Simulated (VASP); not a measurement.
These are PBE GGA, VASP's PBE PAW potentials (set 64) (plane waves; VASP) values and carry that method's errors.

VASP ran on this input.

### POSCAR
```
Na2S
4.6307590
  0.0000000000   0.7071067752   0.7071067752
  0.7071067752   0.0000000000   0.7071067752
  0.7071067752   0.7071067752   0.0000000000
Na S
2 1
Direct
  0.2500000000   0.2500000000   0.2500000000
  0.7500000000   0.7500000000   0.7500000000
  0.0000000000   0.0000000000   1.0000000000
```

### INCAR
```
SYSTEM = Na2S
PREC = Accurate
ENCUT = 400
EDIFF = 1E-8
NELM = 100
ALGO = Normal
LREAL = .FALSE.
LASPH = .TRUE.
ISMEAR = 0
SIGMA = 0.01
GGA = PE
LWAVE = .FALSE.
LCHARG = .FALSE.
IBRION = 8
NSW = 1
LEPSILON = .TRUE.
```

**KPOINTS**
```
Automatic mesh
0
Gamma
6 6 6
0 0 0
```

POTCAR, in this order: Na_pv S (PBE.64 set). Program: vasp_std.

The resulting files:

File OSZICAR:
```
...
  Direction:   1
       N       E                     dE             d eps       ncg     rms          rms(c)
RMM:   1    -0.454815695001E+00   -0.45482E+00   -0.10994E+00  1226   0.642E+00
RMM:   2    -0.554517259479E+00   -0.99702E-01   -0.49436E-02  1643   0.124E+00    0.152E+00
RMM:   3    -0.502493389501E+00    0.52024E-01   -0.91925E-02  1395   0.119E+00    0.736E-01
RMM:   4    -0.527639238653E+00   -0.25146E-01   -0.81649E-02  1491   0.117E+00    0.252E-01
RMM:   5    -0.561174360158E+00   -0.33535E-01   -0.59648E-03  1492   0.528E-01    0.102E-01
RMM:   6    -0.559758135512E+00    0.14162E-02   -0.24667E-04  1388   0.106E-01    0.681E-02
RMM:   7    -0.559339915034E+00    0.41822E-03   -0.10067E-03  1440   0.115E-01    0.284E-02
RMM:   8    -0.560484196491E+00   -0.11443E-02   -0.50183E-05  1353   0.455E-02    0.674E-03
RMM:   9    -0.560516495603E+00   -0.32299E-04   -0.71608E-06  1571   0.149E-02    0.344E-03
RMM:  10    -0.560565647739E+00   -0.49152E-04   -0.60529E-06  1464   0.826E-03    0.996E-04
RMM:  11    -0.560557723200E+00    0.79245E-05   -0.33424E-07  1462   0.266E-03    0.535E-04
RMM:  12    -0.560552940872E+00    0.47823E-05   -0.44494E-07  1606   0.132E-03    0.913E-05
RMM:  13    -0.560552666422E+00    0.27445E-06    0.35311E-07  1391   0.424E-04    0.362E-05
RMM:  14    -0.560552177039E+00    0.48938E-06    0.87017E-08  1050   0.116E-04    0.407E-05
RMM:  15    -0.560552421961E+00   -0.24492E-06    0.14160E-08   954   0.760E-05    0.819E-06
 Linear response to external field, progress :
  Direction:   2
       N       E                     dE             d eps       ncg     rms          rms(c)
RMM:   1    -0.443396746118E+00   -0.44340E+00   -0.98526E-01  1233   0.643E+00
RMM:   2    -0.554539376183E+00   -0.11114E+00   -0.52350E-02  1647   0.126E+00    0.152E+00
RMM:   3    -0.502483367882E+00    0.52056E-01   -0.91470E-02  1398   0.119E+00    0.734E-01
RMM:   4    -0.527724901735E+00   -0.25242E-01   -0.82784E-02  1487   0.117E+00    0.252E-01
RMM:   5    -0.561377862533E+00   -0.33653E-01   -0.62298E-03  1493   0.537E-01    0.105E-01
RMM:   6    -0.559727890313E+00    0.16500E-02   -0.30949E-04  1386   0.112E-01    0.649E-02
RMM:   7    -0.559350039640E+00    0.37785E-03   -0.10437E-03  1445   0.117E-01    0.276E-02
RMM:   8    -0.560498690601E+00   -0.11487E-02   -0.64625E-05  1362   0.462E-02    0.671E-03
RMM:   9    -0.560514535818E+00   -0.15845E-04   -0.10444E-05  1577   0.156E-02    0.330E-03
RMM:  10    -0.560564687509E+00   -0.50152E-04   -0.56144E-06  1473   0.762E-03    0.936E-04
RMM:  11    -0.560559083087E+00    0.56044E-05   -0.70129E-07  1451   0.250E-03    0.432E-04
RMM:  12    -0.560551893681E+00    0.71894E-05   -0.32495E-07  1635   0.126E-03    0.768E-05
RMM:  13    -0.560551775722E+00    0.11796E-06    0.19481E-06  1301   0.366E-04    0.180E-05
RMM:  14    -0.560551501984E+00    0.27374E-06    0.27166E-07  1108   0.146E-04    0.162E-05
RMM:  15    -0.560551543946E+00   -0.41962E-07   -0.74902E-09   559   0.563E-05    0.274E-06
 Linear response to external field, progress :
  Direction:   3
       N       E                     dE             d eps       ncg     rms          rms(c)
RMM:   1    -0.443411479652E+00   -0.44341E+00   -0.98541E-01  1236   0.643E+00
RMM:   2    -0.554539322480E+00   -0.11113E+00   -0.52353E-02  1644   0.126E+00    0.152E+00
RMM:   3    -0.502484035893E+00    0.52055E-01   -0.91470E-02  1397   0.119E+00    0.734E-01
RMM:   4    -0.527724958854E+00   -0.25241E-01   -0.82783E-02  1487   0.117E+00    0.252E-01
RMM:   5    -0.561377725266E+00   -0.33653E-01   -0.62295E-03  1493   0.537E-01    0.105E-01
RMM:   6    -0.559727597842E+00    0.16501E-02   -0.30954E-04  1386   0.112E-01    0.649E-02
RMM:   7    -0.559349973262E+00    0.37762E-03   -0.10437E-03  1446   0.117E-01    0.276E-02
RMM:   8    -0.560498639002E+00   -0.11487E-02   -0.64659E-05  1361   0.462E-02    0.671E-03
RMM:   9    -0.560514486770E+00   -0.15848E-04   -0.11078E-05  1578   0.156E-02    0.330E-03
RMM:  10    -0.560564638542E+00   -0.50152E-04   -0.51143E-06  1475   0.762E-03    0.938E-04
RMM:  11    -0.560559056464E+00    0.55821E-05    0.20051E-06  1454   0.250E-03    0.432E-04
RMM:  12    -0.560551826712E+00    0.72298E-05   -0.97929E-08  1630   0.125E-03    0.769E-05
RMM:  13    -0.560551732136E+00    0.94576E-07    0.18976E-06  1312   0.363E-04    0.179E-05
RMM:  14    -0.560551450183E+00    0.28195E-06    0.17949E-07  1112   0.146E-04    0.162E-05
RMM:  15    -0.560551489918E+00   -0.39734E-07   -0.36928E-10   548   0.567E-05    0.264E-06
 Linear response DOF=           2
 Linear response progress:
  Degree of freedom:   1/  2
       N       E                     dE             d eps       ncg     rms          rms(c)
RMM:   1    -0.158015165954E+00   -0.15802E+00   -0.32644E-01  1340   0.696E+00
RMM:   2    -0.161849628616E+00   -0.38345E-02   -0.23227E-02  2081   0.133E+00    0.220E-02
RMM:   3    -0.161940934820E+00   -0.91306E-04   -0.43118E-04  2189   0.229E-01    0.103E-02
RMM:   4    -0.161953648522E+00   -0.12714E-04   -0.87530E-05  2591   0.101E-01    0.343E-03
RMM:   5    -0.161957007809E+00   -0.33593E-05   -0.29448E-06  2391   0.173E-02    0.165E-03
RMM:   6    -0.161959804098E+00   -0.27963E-05   -0.70081E-07  2397   0.817E-03    0.680E-04
RMM:   7    -0.161958859658E+00    0.94444E-06   -0.34005E-07  2628   0.295E-03    0.272E-04
RMM:   8    -0.161958364904E+00    0.49475E-06    0.37975E-08  2542   0.123E-03    0.135E-04
RMM:   9    -0.161957600945E+00    0.76396E-06    0.10027E-07  2255   0.812E-04    0.367E-05
RMM:  10    -0.161957669259E+00   -0.68314E-07   -0.67077E-08  2595   0.352E-04    0.196E-05
RMM:  11    -0.161957650209E+00    0.19050E-07    0.23550E-08  2631   0.203E-04    0.117E-05
RMM:  12    -0.161957635260E+00    0.14950E-07   -0.18998E-09  2577   0.116E-04    0.306E-06
RMM:  13    -0.161957645701E+00   -0.10441E-07    0.18857E-09  2877   0.641E-05    0.253E-06
RMM:  14    -0.161957655104E+00   -0.94033E-08    0.10448E-09  2265   0.330E-05    0.195E-06
 Linear response progress:
  Degree of freedom:   2/  2
       N       E                     dE             d eps       ncg     rms          rms(c)
RMM:   1    -0.110165802673E+00   -0.11017E+00    0.59339E-02  1610   0.169E+00
RMM:   2    -0.110823177236E+00   -0.65737E-03   -0.18151E-03  1427   0.279E-01    0.833E-02
RMM:   3    -0.111304529953E+00   -0.48135E-03   -0.29850E-04  1425   0.983E-02    0.392E-02
RMM:   4    -0.111874456025E+00   -0.56993E-03   -0.20107E-04  1367   0.714E-02    0.190E-02
RMM:   5    -0.111878084167E+00   -0.36281E-05   -0.16684E-05  1424   0.300E-02    0.747E-03
RMM:   6    -0.111880818540E+00   -0.27344E-05   -0.67273E-07  1571   0.740E-03    0.730E-03
RMM:   7    -0.111889418226E+00   -0.85997E-05   -0.11444E-06  1378   0.564E-03    0.357E-03
RMM:   8    -0.111894305275E+00   -0.48870E-05   -0.70406E-08  1472   0.178E-03    0.213E-03
RMM:   9    -0.111889905669E+00    0.43996E-05   -0.21203E-07  1439   0.199E-03    0.639E-04
RMM:  10    -0.111891987137E+00   -0.20815E-05   -0.20348E-06  1419   0.463E-04    0.247E-04
RMM:  11    -0.111892235738E+00   -0.24860E-06    0.21350E-07  1527   0.206E-04    0.150E-04
RMM:  12    -0.111892058914E+00    0.17682E-06    0.77838E-07  1655   0.511E-05    0.994E-05
RMM:  13    -0.111892062765E+00   -0.38503E-08    0.13982E-07  1429   0.685E-05    0.212E-05
RMM:  14    -0.111892060031E+00    0.27333E-08    0.12885E-07  1516   0.153E-05    0.821E-06
RMM:  15    -0.111892061100E+00   -0.10688E-08    0.56392E-08  1368   0.473E-06    0.320E-06
 Linear response finished
```

**OUTCAR**
```
------------------------ aborting loop because EDIFF is reached ----------------------------------------

 HEAD OF MICROSCOPIC STATIC DIELECTRIC TENSOR (INDEPENDENT PARTICLE, excluding Hartree and local field effects)
 ------------------------------------------------------
           3.858807     0.000000    -0.000000
           0.000000     3.858807     0.000000
          -0.000000     0.000000     3.858807
 ------------------------------------------------------

 MACROSCOPIC STATIC DIELECTRIC TENSOR (including local field effects in DFT)
 ------------------------------------------------------
           3.500185     0.000000    -0.000000
          -0.000000     3.500185     0.000000
          -0.000000     0.000000     3.500185
 ------------------------------------------------------

 PIEZOELECTRIC TENSOR (including local field effects)  for field in x, y, z        (e  Angst)
          XX          YY          ZZ          XY          YZ          ZX
  --------------------------------------------------------------------------------
  x     0.00000     0.00000     0.00000     0.00000     0.00000     0.00000
  y     0.00000     0.00000     0.00000     0.00000     0.00000     0.00000
  z     0.00000     0.00000     0.00000     0.00000     0.00000     0.00000

 PIEZOELECTRIC TENSOR (including local field effects)  for field in x, y, z        (C/m^2)
          XX          YY          ZZ          XY          YZ          ZX
  --------------------------------------------------------------------------------
  x     0.00000     0.00000     0.00000     0.00000     0.00000     0.00000
  y     0.00000     0.00000     0.00000     0.00000     0.00000     0.00000
  z     0.00000     0.00000     0.00000     0.00000     0.00000     0.00000

 BORN EFFECTIVE CHARGES (including local field effects) (in |e|, cummulative output)
 ---------------------------------------------------------------------------------
 ion    1
    1     0.96583    -0.00000     0.00000
    2     0.00000     0.96583     0.00000
    3     0.00000     0.00000     0.96583
 ion    2
    1     0.96583    -0.00000     0.00000
    2     0.00000     0.96583    -0.00000
    3     0.00000    -0.00000     0.96583
 ion    3
    1    -1.93165     0.00000     0.00000
    2     0.00000    -1.93165     0.00000
    3    -0.00000     0.00000    -1.93165

   1 f  =    6.025093 THz    37.856775 2PiTHz  200.975465 cm-1    24.917771 meV
             X         Y         Z           dx          dy          dz
      1.637221  1.637221  1.637221     0.426599    0.145909   -0.000000
      4.911662  4.911662  4.911662     0.426599    0.145909    0.000000
      0.000000  0.000000  0.000000    -0.728900   -0.249304    0.000000

   2 f  =    6.025093 THz    37.856775 2PiTHz  200.975465 cm-1    24.917771 meV
             X         Y         Z           dx          dy          dz
      1.637221  1.637221  1.637221     0.000000    0.000000   -0.450862
      4.911662  4.911662  4.911662     0.000000    0.000000   -0.450862
      0.000000  0.000000  0.000000     0.000000    0.000000    0.770355

   3 f  =    6.025093 THz    37.856775 2PiTHz  200.975465 cm-1    24.917771 meV
             X         Y         Z           dx          dy          dz
      1.637221  1.637221  1.637221     0.145909   -0.426599   -0.000000
      4.911662  4.911662  4.911662     0.145909   -0.426599    0.000000
      0.000000  0.000000  0.000000    -0.249304    0.728900    0.000000

   4 f  =    5.510818 THz    34.625489 2PiTHz  183.821093 cm-1    22.790901 meV
             X         Y         Z           dx          dy          dz
      1.637221  1.637221  1.637221     0.184001    0.543837   -0.412776
      4.911662  4.911662  4.911662    -0.184001   -0.543837    0.412776
      0.000000  0.000000  0.000000     0.000000   -0.000000    0.000000

   5 f  =    5.510818 THz    34.625489 2PiTHz  183.821093 cm-1    22.790901 meV
             X         Y         Z           dx          dy          dz
      1.637221  1.637221  1.637221     0.669808   -0.226622   -0.000000
      4.911662  4.911662  4.911662    -0.669808    0.226622    0.000000
      0.000000  0.000000  0.000000    -0.000000   -0.000000    0.000000

   6 f  =    5.510818 THz    34.625489 2PiTHz  183.821093 cm-1    22.790901 meV
             X         Y         Z           dx          dy          dz
      1.637221  1.637221  1.637221     0.132291    0.391003    0.574122
      4.911662  4.911662  4.911662    -0.132291   -0.391003   -0.574122
      0.000000  0.000000  0.000000     0.000000    0.000000    0.000000

   7 f/i=    0.026397 THz     0.165857 2PiTHz    0.880509 cm-1     0.109169 meV
             X         Y         Z           dx          dy          dz
      1.637221  1.637221  1.637221     0.542188    0.052496   -0.000000
      4.911662  4.911662  4.911662     0.542188    0.052496    0.000000
      0.000000  0.000000  0.000000     0.634647    0.061448    0.000000

   8 f/i=    0.026397 THz     0.165857 2PiTHz    0.880509 cm-1     0.109169 meV
             X         Y         Z           dx          dy          dz
      1.637221  1.637221  1.637221     0.000000    0.000000    0.544723
      4.911662  4.911662  4.911662     0.000000    0.000000    0.544723
      0.000000  0.000000  0.000000     0.000000    0.000000    0.637615

   9 f/i=    0.026397 THz     0.165857 2PiTHz    0.880509 cm-1     0.109169 meV
             X         Y         Z           dx          dy          dz
      1.637221  1.637221  1.637221    -0.052496    0.542188   -0.000000
      4.911662  4.911662  4.911662    -0.052496    0.542188   -0.000000
      0.000000  0.000000  0.000000    -0.061448    0.634647    0.000000

 MACROSCOPIC STATIC DIELECTRIC TENSOR IONIC CONTRIBUTION
 ------------------------------------------------------
           3.422061     0.000000     0.000000
           0.000000     3.422061     0.000000
           0.000000     0.000000     3.422061
 ------------------------------------------------------

 ELASTIC MODULI CONTR FROM IONIC RELAXATION (kBar)
 Direction    XX          YY          ZZ          XY          YZ          ZX
 --------------------------------------------------------------------------------
 XX          -0.0000      0.0000      0.0000      0.0000     -0.0000      0.0000
...
```
(Selected blocks of OUTCAR.)

The dielectric response may not be converged in the k-mesh; for small gaps it tends to come out too large.

The compound is Na2S in the antifluorite structure. It was relaxed first.
